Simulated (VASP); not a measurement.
A VASP calculation is set up with these files.

POSCAR:
```
BP
1
    0.0000000000     2.3154000000     2.3154000000
    2.3154000000     0.0000000000     2.3154000000
    2.3154000000     2.3154000000     0.0000000000
B P
1 1
Direct
 -0.0151161786   0.0151161786   0.0367107195
  0.2500000000   0.2500000000   0.2500000000
```

### INCAR
```
SYSTEM = BP
PREC = Accurate
ENCUT = 520
EDIFF = 1E-6
NELM = 100
ALGO = Normal
LREAL = .FALSE.
LASPH = .TRUE.
ISMEAR = 0
SIGMA = 0.05
GGA = PE
LWAVE = .FALSE.
LCHARG = .FALSE.
ISIF = 2
IBRION = 2
NSW = 2
EDIFFG = -0.01
```

### KPOINTS
```
Automatic mesh
0
Gamma
7 7 7
0 0 0
```

POTCAR, in this order: B P (PBE.64 set). Program: vasp_std.

What VASP printed:

### standard output
```
 POSCAR found type information on POSCAR B P
 POSCAR found :  2 types and       2 ions
 Reading from existing POTCAR
 Reading from existing POTCAR
 LDA part: xc-table for (Slater+PW92), standard interpolation
 POSCAR, INCAR and KPOINTS ok, starting setup
 WAVECAR not read
 entering main loop
       N       E                     dE             d eps       ncg     rms          rms(c)
DAV:   1     0.997351912279E+01    0.99735E+01   -0.39478E+03  2752   0.879E+02
DAV:   2    -0.130613941154E+02   -0.23035E+02   -0.22388E+02  4200   0.109E+02
DAV:   3    -0.133434426582E+02   -0.28205E+00   -0.28205E+00  3392   0.157E+01
DAV:   4    -0.133441320105E+02   -0.68935E-03   -0.68935E-03  4416   0.780E-01
DAV:   5    -0.133441326007E+02   -0.59022E-06   -0.59022E-06  3416   0.157E-02    0.667E+00
DAV:   6    -0.128301938206E+02    0.51394E+00   -0.14862E+00  2936   0.643E+00    0.364E+00
DAV:   7    -0.127563880818E+02    0.73806E-01   -0.19441E-01  4152   0.275E+00    0.126E+00
DAV:   8    -0.127486494355E+02    0.77386E-02   -0.27524E-02  3032   0.113E+00    0.201E-01
DAV:   9    -0.127489617287E+02   -0.31229E-03   -0.54713E-04  4120   0.206E-01    0.106E-01
DAV:  10    -0.127491696733E+02   -0.20794E-03   -0.32950E-04  3112   0.142E-01    0.287E-02
DAV:  11    -0.127491788766E+02   -0.92033E-05   -0.11998E-05  4240   0.299E-02    0.279E-02
DAV:  12    -0.127491801142E+02   -0.12376E-05   -0.40327E-06  2872   0.139E-02    0.682E-03
DAV:  13    -0.127491800026E+02    0.11159E-06   -0.11101E-07  1384   0.280E-03
   1 F= -.12749180E+02 E0= -.12749177E+02  d E =-.127492E+02
 bond charge predicted
       N       E                     dE             d eps       ncg     rms          rms(c)
DAV:   1    -0.128118583820E+02   -0.62678E-01   -0.17173E+01  2912   0.332E+01    0.150E+00
DAV:   2    -0.128373555897E+02   -0.25497E-01   -0.33786E-01  4488   0.550E+00    0.574E-01
DAV:   3    -0.128344559128E+02    0.28997E-02   -0.59333E-03  3120   0.585E-01    0.244E-01
DAV:   4    -0.128343444049E+02    0.11151E-03   -0.23069E-03  3976   0.365E-01    0.445E-02
DAV:   5    -0.128343518528E+02   -0.74479E-05   -0.24577E-04  2920   0.137E-01    0.267E-02
DAV:   6    -0.128343516893E+02    0.16343E-06   -0.66412E-06  3568   0.239E-02
   2 F= -.12834352E+02 E0= -.12834352E+02  d E =-.851717E-01
 trial-energy change:   -0.085172  1 .order   -0.094239   -0.463076    0.274598
```

File OUTCAR:
```
------------------------ aborting loop because EDIFF is reached ----------------------------------------
  FORCE on cell =-STRESS in cart. coord.  units (eV):
  Direction    XX          YY          ZZ          XY          YZ          ZX
  --------------------------------------------------------------------------------------
  Total       -1.2022055     -1.1504392     -1.1467238     -0.0736407     -0.3251922     -0.1064147
  in kB      -77.5856133    -74.2448244    -74.0050465     -4.7524825    -20.9866239     -6.8675850
  external PRESSURE =     -75.2784948 kB  Pullay stress =       0.0000000 kB
  volume of cell :       24.83
      direct lattice vectors                 reciprocal lattice vectors
     0.000000000  2.315400000  2.315400000    -0.215945409  0.215945409  0.215945409
     2.315400000  0.000000000  2.315400000     0.215945409 -0.215945409  0.215945409
     2.315400000  2.315400000  0.000000000     0.215945409  0.215945409 -0.215945409
  FREE ENERGIE OF THE ION-ELECTRON SYSTEM (eV)
  ---------------------------------------------------
  free  energy   TOTEN  =       -12.8343516893 eV

  energy  without entropy=      -12.8343516893  energy(sigma->0) =      -12.83435169
```
(Selected blocks of OUTCAR.)

### Question
Read the log: what went wrong, and how is it fixed?

### Answer
The cause: NSW is too small for the relaxation to finish. Convergence was not reached. Against the sound run, the energy per atom (σ→0) increases by 0.028 eV/atom; the pressure rises by 0.49 GPa; the band gap falls by 0.76 eV. To mend it, set NSW = 40.

The mended run (PBE GGA, plane waves, VASP's PBE PAW potentials (set 64)) converges, and its OSZICAR ends with
```
   7 F= -.12891082E+02 E0= -.12891082E+02  d E =-.448600E-04
```

The compound is BP in the zinc blende structure. In the starting cell atoms are displaced from their ideal sites.
